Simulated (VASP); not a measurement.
A 71-atom supercell of GaN (wurtzite) holds Mg on the Ga site with a neighbouring N vacancy in charge state -2. It is relaxed twice, with the total moment held at 0 and at 2 μB. Level of theory: PBE GGA, VASP's PBE PAW potentials (set 64) (plane waves; VASP 6.6.1). Settings: PREC = Normal, LREAL = Auto, ISYM = 0, NELECT = 284.0, EDIFF = 1E-5, 400 eV cut-off, 1×1×1 Γ-centred mesh, Gaussian smearing of 0.050 eV, potentials Ga N Mg.

The cell is charged, with a uniform compensating background. The supercell is sampled at Γ alone, which is coarse: total energies, pressure and levels can be off, energies of defects by several tenths of an eV.

Question: Which spin state lies lower, and by how much?

Answer: The state with 0 μB lies lower, by 0.48 eV.

The cell is a supercell with a defect, built from GaN (wurtzite).
